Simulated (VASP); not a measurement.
OSZICAR of a VASP run on TePb (space group Fm-3m):

File OSZICAR:
```
       N       E                     dE             d eps       ncg     rms          rms(c)
DAV:   1     0.154749718889E+03    0.15475E+03   -0.66435E+03  1976   0.921E+02
DAV:   2     0.526317740752E+01   -0.14949E+03   -0.14561E+03  2108   0.311E+02
DAV:   3    -0.771792577186E+01   -0.12981E+02   -0.12743E+02  2528   0.108E+02
DAV:   4    -0.813646522387E+01   -0.41854E+00   -0.41786E+00  2432   0.229E+01
DAV:   5    -0.815229587781E+01   -0.15831E-01   -0.15830E-01  2736   0.386E+00    0.382E+00
DAV:   6    -0.804749550895E+01    0.10480E+00   -0.23049E-01  2564   0.371E+00    0.238E+00
DAV:   7    -0.804669729946E+01    0.79821E-03   -0.63228E-02  2308   0.130E+00    0.147E+00
DAV:   8    -0.804851373297E+01   -0.18164E-02   -0.34471E-03  2580   0.541E-01    0.630E-01
DAV:   9    -0.804930462507E+01   -0.79089E-03   -0.16879E-03  2232   0.527E-01    0.986E-02
DAV:  10    -0.804940688237E+01   -0.10226E-03   -0.16432E-04  2276   0.137E-01    0.362E-02
DAV:  11    -0.804943194737E+01   -0.25065E-04   -0.32962E-05  2196   0.569E-02    0.185E-02
DAV:  12    -0.804943979381E+01   -0.78464E-05   -0.66550E-06  1988   0.187E-02    0.617E-03
DAV:  13    -0.804944125913E+01   -0.14653E-05   -0.37855E-06  2076   0.249E-02    0.475E-03
DAV:  14    -0.804944089185E+01    0.36728E-06   -0.47695E-07  1284   0.719E-03
   1 F= -.80494409E+01 E0= -.80494409E+01  d E =-.265470E-17  mag=     0.0000     0.0000    -0.0000
```

Which electronic solver shows in the log?

It is blocked Davidson (ALGO = Normal, or the opening steps of other solvers). The INCAR had ALGO = Normal.

How was spin treated?

With non-collinear spinors: mag has three components.

Can the final energy be trusted as converged?

Self-consistency was reached. It stopped with EDIFF = 1E-6, NELM = 100 (PBE GGA with spin-orbit coupling, plane waves, VASP's PBE PAW potentials (set 64)).

The structure comes from a computed database's TePb entry (Fm-3m); how it stands against other phases isn't given here. The cell was not relaxed at this level. The run is one of a series of settings (GGA_COMPAT = .FALSE., LNONCOLLINEAR = .TRUE., LSORBIT = .TRUE., MAGMOM = 0.0 0.0 0.0 0.0 0.0 0.0, program vasp_ncl against the base run), some of them coarse on purpose.
